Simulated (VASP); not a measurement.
# ZrSeS in VASP: single point with HSE06

Aim: the single point of ZrSeS with HSE06.

Program: VASP 6.6.1. These are calculated values, not measurements. Logs are shortened: lines on timing, memory, paths and dates and some standing lists are left out, and cuts for length are marked.

## 1. The cell of the first run

The cell holds a slab with vacuum, 3 atoms: a = 3.742 Å, b = 3.742 Å, c = 20.997 Å, α = 90.00°, β = 90.00°, γ = 120.00°.

## 2. Single point, HSE06

Input file POSCAR:

```
ZrSeS
1.0
    3.7420864706      0.0000000000      0.0000000000
   -1.8710432353      3.2407419467      0.0000000000
    0.0000000000      0.0000000000     20.9966444849
Se Zr S
1 1 1
Direct
    0.6666666667      0.3333333333      0.4286399194
    0.0000000000      0.0000000000      0.5055519702
    0.3333333333      0.6666666667      0.5713600806
```

Input file INCAR.step1:

```
SYSTEM = ZrSeS
PREC = Accurate
ENCUT = 520
EDIFF = 1E-5
ISMEAR = -1
SIGMA = 0.02585
LREAL = .FALSE.
LASPH = .TRUE.
NELM = 100
ALGO = Normal
ISIF = 2
LWAVE = .TRUE.
LDIPOL = .TRUE.
IDIPOL = 3
DIPOL = 0.5 0.5 0.502
NBANDS = 19
GGA = PE
EFIELD = 0.1
LUSENCCL = .FALSE.
```

Input file INCAR.step2:

```
SYSTEM = ZrSeS
PREC = Accurate
ENCUT = 520
EDIFF = 1E-7
ISMEAR = -1
SIGMA = 0.02585
LREAL = .FALSE.
LASPH = .TRUE.
NELM = 100
ALGO = Normal
ISIF = 2
LWAVE = .FALSE.
LCHARG = .TRUE.
LDIPOL = .TRUE.
IDIPOL = 3
DIPOL = 0.5 0.5 0.502
GGA = PE
LHFCALC = .TRUE.
HFSCREEN = 0.2079
PRECFOCK = Normal
LELF = .TRUE.
LVHAR = .TRUE.
LVACPOTAV = .TRUE.
NBANDS = 19
ISTART = 1
EFIELD = 0.1
LUSENCCL = .FALSE.
```

Input file KPOINTS:

```
Automatic mesh
0
G
  6 6 1
  0 0 0
```

Potentials or basis: VASP PAW PBE potentials, release 64 (Se, Zr_sv, S).

The run is started by

```console
$ cat potpaw_PBE.64/Se/POTCAR potpaw_PBE.64/Zr_sv/POTCAR potpaw_PBE.64/S/POTCAR > POTCAR
$ cp INCAR.step1 INCAR
$ mpirun -np 1 vasp_std > vasp.out
$ cp INCAR.step2 INCAR
$ mpirun -np 1 vasp_std > vasp.out
```

OUTCAR:

```text
SYSTEM = ZrSeS
   PREC = Accurate
   ENCUT = 520
   EDIFF = 1E-7
   ISMEAR = -1
   LREAL = .FALSE.
   LASPH = .TRUE.
   NELM = 100
   ISIF = 2
   GGA = PE
   LHFCALC = .TRUE.
   HFSCREEN = 0.2079
   PRECFOCK = Normal
   ISTART = 1

 ion  position               nearest neighbor table
   1  0.667  0.333  0.429-   2 2.70   2 2.70   2 2.70
   2  0.000  0.000  0.506-   3 2.56   3 2.56   3 2.56   1 2.70   1 2.70   1 2.70
   3  0.333  0.667  0.571-   2 2.56   2 2.56   2 2.56

  LATTYP: Found a hexagonal cell.
 ALAT       =     3.7420864706
 C/A-ratio  =     5.6109458319

  Lattice vectors:

 A1 = (   3.7420864706,   0.0000000000,   0.0000000000)
 A2 = (  -1.8710432353,   3.2407419467,   0.0000000000)
 A3 = (   0.0000000000,   0.0000000000,  20.9966444849)

Analysis of symmetry for initial positions (statically):
=====================================================================
 Subroutine PRICEL returns:
 Original cell was already a primitive cell.

 Routine SETGRP: Setting up the symmetry group for a
 hexagonal supercell.

 Subroutine GETGRP returns: Found  6 space group operations
 (whereof  6 operations were pure point group operations)
 out of a pool of 24 trial point group operations.

The static configuration has the point symmetry C_3v.

Analysis of symmetry for dynamics (positions and initial velocities):
=====================================================================
 An external electric field (EFIELD) may reduce the allowed symmetry operations
 Subroutine PRICEL returns:
 Original cell was already a primitive cell.

 Routine SETGRP: Setting up the symmetry group for a
 hexagonal supercell.

 Subroutine GETGRP returns: Found  6 space group operations
 (whereof  6 operations were pure point group operations)
 out of a pool of 24 trial point group operations.

The dynamic configuration has the point symmetry C_3v.

 Subroutine INISYM returns: Found  6 space group operations
 (whereof  6 operations are pure point group operations),
 and found     1 'primitive' translations

----------------------------------------------------------------------------------------

                                     Primitive cell

  volume of cell :     254.6292

  direct lattice vectors                    reciprocal lattice vectors
     3.742086471  0.000000000  0.000000000     0.267230597  0.154285657 -0.000000000
    -1.871043235  3.240741947  0.000000000     0.000000000  0.308571314  0.000000000
     0.000000000  0.000000000 20.996644485     0.000000000 -0.000000000  0.047626658

  length of vectors
     3.742086471  3.742086471 20.996644485     0.308571314  0.308571314  0.047626658

  position of ions in fractional coordinates (direct lattice)
     0.666666667  0.333333333  0.428639919
     0.000000000  0.000000000  0.505551970
     0.333333333  0.666666667  0.571360081

  ion indices of the primitive-cell ions
   primitive index   ion index
                 1           1
                 2           2
                 3           3

----------------------------------------------------------------------------------------

 KPOINTS: Automatic mesh

Automatic generation of k-mesh.
 Grid dimensions read from file:
 generate k-points for:    6    6    1

 Generating k-lattice:

  Cartesian coordinates                     Fractional coordinates (reciprocal lattice)
     0.044538433  0.025714276 -0.000000000     0.166666667  0.000000000  0.000000000
     0.000000000  0.051428552  0.000000000     0.000000000  0.166666667  0.000000000
     0.000000000 -0.000000000  0.047626658     0.000000000  0.000000000  1.000000000

  Length of vectors
     0.051428552  0.051428552  0.047626658

  Shift w.r.t. Gamma in fractional coordinates (k-lattice)
     0.000000000  0.000000000  0.000000000

 Subroutine IBZKPT returns following result:
 ===========================================

 Found      7 irreducible k-points:

 Following reciprocal coordinates:
            Coordinates               Weight
  0.000000  0.000000  0.000000      1.000000
  0.166667  0.000000  0.000000      6.000000
  0.333333  0.000000  0.000000      6.000000
  0.500000  0.000000  0.000000      3.000000
  0.166667  0.166667  0.000000      6.000000
  0.333333  0.166667  0.000000     12.000000
  0.333333  0.333333  0.000000      2.000000
   k-points           NKPTS =      7   k-points in BZ     NKDIM =     36   number of bands    NBANDS=     19
   number of dos      NEDOS =    301   number of ions     NIONS =      3
   total plane-waves  NPLWV = 125440
   dimension x,y,z NGX =    28 NGY =   28 NGZ =  160
   dimension x,y,z NGXF=    56 NGYF=   56 NGZF=  320
   ions per type =               1   1   1
   NGX,Y,Z   is equivalent  to a cutoff of  12.44, 12.44, 12.67 a.u.
   NGXF,Y,Z  is equivalent  to a cutoff of  24.88, 24.88, 25.34 a.u.
 SYSTEM =  ZrSeS
   PREC   = accura    normal or accurate (medium, high low for compatibility)
   ISTART =      1    job   : 0-new  1-cont  2-samecut
   ICHARG =      0    charge: 1-file 2-atom 10-const
   ISPIN  =      1    spin polarized calculation?
   LNONCOLLINEAR =      F non collinear calculations
   LSORBIT =      F    spin-orbit coupling
   LASPH  =      T    aspherical Exc in radial PAW
   ENCUT  =  520.0 eV  38.22 Ry    6.18 a.u.   6.96  6.96 39.04*2*pi/ulx,y,z
   NELM   =    100;   NELMIN=  2; NELMDL=  0     # of ELM steps
   EDIFF  = 0.1E-06   stopping-criterion for ELM
   LREAL  =      F    real-space projection
   EDIFFG = 0.1E-05   stopping-criterion for IOM
   NSW    =      0    number of steps for IOM
   IBRION =     -1    ionic relax: 0-MD 1-quasi-New 2-CG
   NFREE  =      0    steps in history (QN), initial steepest desc. (CG)
   ISIF   =      2    stress and relaxation
   ISYM   =      3    0-nonsym 1-usesym 2-fastsym
   POTIM  = 0.5000    time-step for ionic-motion
   TEBEG  =    0.0;   TEEND  =   0.0 temperature during run
   PSTRESS=    0.0 pullay stress
   NELECT =      24.0000    total number of electrons
   NUPDOWN=      -1.0000    fix difference up-down
   EMIN   =  10.00;   EMAX   =-10.00  energy-range for DOS
   EFERMI =   0.00;   METHOD = LEGACY
   ISMEAR =    -1;   SIGMA  =   0.03  broadening in eV -4-tet -1-fermi 0-gaus
   EFERMI_NEDOS =   21; number of points for ismear=-14 and -15
   IALGO  =     38    algorithm
   IMIX   =      1    mixing-type and parameters
     AMIX     =   0.40;   BMIX     =  1.00
     AMIX_MAG =   1.60;   BMIX_MAG =  1.00
  volume/ion in A,a.u.               =      84.88       572.77
  Fermi-wavevector in a.u.,A,eV,Ry     =   0.745034  1.407909  7.552255  0.555075
  Thomas-Fermi vector in A             =   1.840525
   LORBIT       =      0    0 simple, 1 ext, 2 COOP (PROOUT), +10 PAW based schemes
   GGA     = PE    functional components
   LHFCALC =     T    Hartree Fock is set to
   PRECFOCK=normal    Normal, Fast or Accurate (Low or Medium for compatibility)
   ENCUT4O =  -1.0   cutoff for four orbital integrals eV
   NKREDX  =     1    reduce k-point grid by
   NKREDY  =     1    reduce k-point grid by
   NKREDZ  =     1    reduce k-point grid by
   AEXX    =    0.2500 exact exchange contribution
   HFSCREEN=    0.2079 screening length (either q_TF or 0.3 A-1)
   HFSCREENC=   0.2079 screening length for correlation (either q_TF or 0.3 A-1)
   ENCUTFOCK=  -1.0 apply spherical cutoff to Coloumb kernel
   IVDW    =     0    specifies the selected vdW correction
   LEPSILON=     F    determine dielectric tensor
   LRPA    =     F    only Hartree local field effects (RPA)
 non-spin polarized calculation
  energy-cutoff  :      520.00
  volume of cell :      254.63
 maximum number of plane-waves:      6888
 NGX is ok and might be reduce to    28
  NGX = 24; NGY = 24; NGZ =120

 number of electron      23.9999999 magnetization

 dipolmoment           0.000000      0.000000      0.027839 electrons x Angstroem

 Free energy of the ion-electron system (eV)
  ---------------------------------------------------
  ext. energy  EPLUGINS =         0.00000000
  ---------------------------------------------------
  free energy    TOTEN  =       -24.39389791 eV

  energy without entropy =      -24.39389791  energy(sigma->0) =      -24.39389791

 E-fermi :  -2.7948     XC(G=0):  -2.6346

 val. band max:       -3.4697318894   @ k =   0.0000   0.0000   0.0000
 cond. band min:      -1.9680761906   @ k =   0.5000   0.0000   0.0000
 fundamental gap:      1.5016556988
 Fermi energy:        -2.7948354334

 k-point     1 :       0.0000    0.0000    0.0000
  band No.  band energies     occupation
      1     -56.2406      2.00000
      2     -32.8965      2.00000
      3     -32.7455      2.00000
      4     -32.7455      2.00000
      5     -17.6037      2.00000
      6     -16.4076      2.00000
      7      -7.8925      2.00000
      8      -6.6765      2.00000
      9      -6.6765      2.00000
     10      -4.6226      2.00000
     11      -3.4697      2.00000
     12      -3.4697      2.00000
     13      -1.3832      0.00000
     14      -1.3832      0.00000
     15      -0.4365      0.00000
     16       2.1555      0.00000
     17       2.2805      0.00000
     18       2.2805      0.00000
     19       2.6810      0.00000

 k-point     2 :       0.1667    0.0000    0.0000
  band No.  band energies     occupation
      1     -56.2363      2.00000
      2     -32.8828      2.00000
      3     -32.8106      2.00000
      4     -32.7597      2.00000
      5     -17.3316      2.00000
      6     -16.4188      2.00000
      7      -7.5540      2.00000
      8      -7.1404      2.00000
      9      -6.5484      2.00000
     10      -5.1034      2.00000
     11      -4.1795      2.00000
     12      -4.0988      2.00000
     13      -1.3904      0.00000
     14      -0.5908      0.00000
     15      -0.0217      0.00000
     16       1.3420      0.00000
     17       2.1111      0.00000
     18       2.7834      0.00000
     19       3.3298      0.00000

 k-point     3 :       0.3333    0.0000    0.0000
  band No.  band energies     occupation
      1     -56.2278      2.00000
      2     -32.9389      2.00000
      3     -32.8541      2.00000
      4     -32.7878      2.00000
      5     -16.8325      2.00000
      6     -16.3361      2.00000
      7      -7.8124      2.00000
      8      -7.0688      2.00000
      9      -6.4383      2.00000
     10      -6.3467      2.00000
     11      -4.6138      2.00000
     12      -4.5967      2.00000
     13      -1.7889      0.00000
     14       0.1617      0.00000
     15       0.4575      0.00000
     16       2.0612      0.00000
     17       2.3265      0.00000
     18       3.5871      0.00000
     19       4.2214      0.00000

 k-point     4 :       0.5000    0.0000    0.0000
  band No.  band energies     occupation
      1     -56.2236      2.00000
      2     -33.0012      2.00000
      3     -32.8402      2.00000
      4     -32.8017      2.00000
      5     -16.7244      2.00000
      6     -16.1069      2.00000
      7      -8.4511      2.00000
      8      -6.9228      2.00000
      9      -6.4794      2.00000
     10      -6.2124      2.00000
     11      -5.0439      2.00000
     12      -4.6358      2.00000
     13      -1.9681      0.00000
     14       0.3821      0.00000
     15       0.6895      0.00000
     16       2.6058      0.00000
     17       2.9807      0.00000
     18       3.4663      0.00000
     19       3.9683      0.00000

 k-point     5 :       0.1667    0.1667    0.0000
  band No.  band energies     occupation
      1     -56.2300      2.00000
      2     -32.8945      2.00000
      3     -32.8620      2.00000
      4     -32.7931      2.00000
      5     -16.9205      2.00000
      6     -16.4052      2.00000
      7      -7.4488      2.00000
      8      -7.1061      2.00000
      9      -6.6704      2.00000
     10      -5.9771      2.00000
     11      -5.1052      2.00000
     12      -4.2883      2.00000
     13      -0.9938      0.00000
     14      -0.5951      0.00000
     15       0.5551      0.00000
     16       1.4581      0.00000
     17       1.9422      0.00000
     18       3.6027      0.00000
     19       4.2600      0.00000

 k-point     6 :       0.3333    0.1667    0.0000
  band No.  band energies     occupation
      1     -56.2236      2.00000
      2     -32.9679      2.00000
      3     -32.8423      2.00000
      4     -32.8342      2.00000
      5     -16.6469      2.00000
      6     -16.1974      2.00000
      7      -7.9897      2.00000
      8      -7.1874      2.00000
      9      -6.4867      2.00000
     10      -6.0349      2.00000
     11      -5.5571      2.00000
     12      -4.9809      2.00000
     13      -1.1662      0.00000
     14       0.0587      0.00000
     15       0.5272      0.00000
     16       1.8451      0.00000
     17       2.9151      0.00000
     18       4.3110      0.00000
     19       4.8793      0.00000

 k-point     7 :       0.3333    0.3333    0.0000
  band No.  band energies     occupation
      1     -56.2214      2.00000
      2     -32.9268      2.00000
      3     -32.9158      2.00000
      4     -32.8343      2.00000
      5     -16.5407      2.00000
      6     -16.1386      2.00000
      7      -7.5437      2.00000
      8      -7.2710      2.00000
      9      -7.1162      2.00000
     10      -5.8817      2.00000
     11      -5.5998      2.00000
     12      -5.5840      2.00000
     13      -0.5946      0.00000
     14       0.0050      0.00000
     15       0.3258      0.00000
     16       2.0485      0.00000
     17       2.3752      0.00000
     18       5.3903      0.00000
     19       5.6732      0.00000

------------------------ aborting loop because EDIFF is reached ----------------------------------------

  FORCE on cell =-STRESS in cart. coord.  units (eV):
  Direction    XX          YY          ZZ          XY          YZ          ZX
  --------------------------------------------------------------------------------------
  -------------------------------------------------------------------------------------
  Total       -0.2504289     -0.2504289     -0.2859239      0.0000000      0.0000000      0.0000000
  in kB       -1.5757481     -1.5757481     -1.7990899      0.0000000      0.0000000      0.0000000
  external PRESSURE =      -1.6501954 kB  Pullay stress =       0.0000000 kB

 VOLUME and BASIS-vectors are now :
 -----------------------------------------------------------------------------
  energy-cutoff  :      520.00
  volume of cell :      254.63
      direct lattice vectors                 reciprocal lattice vectors
     3.742086471  0.000000000  0.000000000     0.267230597  0.154285657 -0.000000000
    -1.871043235  3.240741947  0.000000000     0.000000000  0.308571314  0.000000000
     0.000000000  0.000000000 20.996644485     0.000000000 -0.000000000  0.047626658

 POSITION                                       TOTAL-FORCE (eV/Angst)
 -----------------------------------------------------------------------------------
      1.87104      1.08025      9.00000        -0.000000      0.000000      0.114110
      0.00000      0.00000     10.61489         0.000000     -0.000000     -0.070564
     -0.00000      2.16049     11.99664        -0.000000     -0.000000     -0.043546
 -----------------------------------------------------------------------------------
    total drift:                                0.000000     -0.000000      0.000199

  FREE ENERGIE OF THE ION-ELECTRON SYSTEM (eV)
  ---------------------------------------------------
  free  energy   TOTEN  =       -24.3938979096 eV

  energy  without entropy=      -24.3938979096  energy(sigma->0) =      -24.39389791
```

Wall time 12 min (1 × NVIDIA H100 80GB with 1 thread of AMD EPYC 7R13 (Zen 3), shared host); peak memory 1.4 GiB.

Results:

| Property | Result |
| --- | --- |
| Free energy | -24.3939 eV |
| Largest force | 0.114 eV/Å |
| Band gap on the k mesh | 1.50 eV (least direct gap 2.09 eV) |

Forces on the atoms (eV/Å):
```
Se   0.000  0.000  0.114
Zr   0.000  0.000 -0.071
S    0.000  0.000 -0.044
```

Caveat: the PAW data sets were made with another functional, which shifts forces and pressure a little.
